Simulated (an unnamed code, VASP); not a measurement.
Mg3Si2O9 in VASP and in the unnamed code

```
Mg Si O
1.0
     5.33300    0.00000    0.00000
    -2.66650    4.61851    0.00000
     0.00000    0.00000    7.32400
Mg Si O
3 2 9
Direct
  0.36713 0.00000 0.46011
  0.00000 0.36713 0.46011
  0.63287 0.63287 0.46011
  0.33333 0.66667 0.06395
  0.66667 0.33333 0.06395
  0.33333 0.66667 0.28828
  0.66667 0.33333 0.28828
  0.50009 0.00000 0.98862
  0.00000 0.50009 0.98862
  0.49991 0.49991 0.98862
  0.69918 0.00000 0.57888
  0.00000 0.69918 0.57888
  0.30082 0.30082 0.57888
  0.00000 0.00000 0.37630
```

Alike in both runs: task electric field gradients; functional r2SCAN; k mesh 7 × 7 × 5; occupations fermi-dirac, width 0.05 eV; no spin polarisation.

```csv
,VASP,unnamed code
version,VASP 6.6.1,unnamed code
potentials or method,"VASP PAW PBE potentials, release 64 (Mg, Si, O)","plane-wave PAW, scalar-relativistic"
plane-wave cutoff (eV),520,500
valence electrons in the cell,68,92
```

The unnamed code gave:

| Item | Value |
| --- | --- |
| pressure (GPa) | -1.1 |
| largest component of the traceless stress (GPa) | 3.30 |
| rms of the force components (eV/Å) | 0.122 |
| Vzz of the field gradient on the site that differs most (V/Å²) | 265.4 |

Q: What did VASP give for the same quantities?

A: Pressure (GPa): -1.4; largest component of the traceless stress (GPa): 3.22; rms of the force components (eV/Å): 0.124; Vzz of the field gradient on the site that differs most (V/Å²): 272.7.

Atom by atom the forces differ by 0.036 eV/Å (rms over components). The two sets of potentials don't hold the same shells in valence.

Caveats: the PAW data sets were made with another functional, which shifts forces and pressure a little (VASP).

Cost of the runs:

- unnamed code: 64 s of wall time on 1 thread of an Intel Xeon Platinum 8488C (Sapphire Rapids), started by `dft run input.yaml --threads 1 --pin off --max-ram 2560MiB --backend cpu --events-out ev --progress --plain --runs-dir out`.

Each run was timed once on a shared host, so it is rough. A time includes anything else that the run computed. The unnamed code was a development build. These times show the scale of the cost.
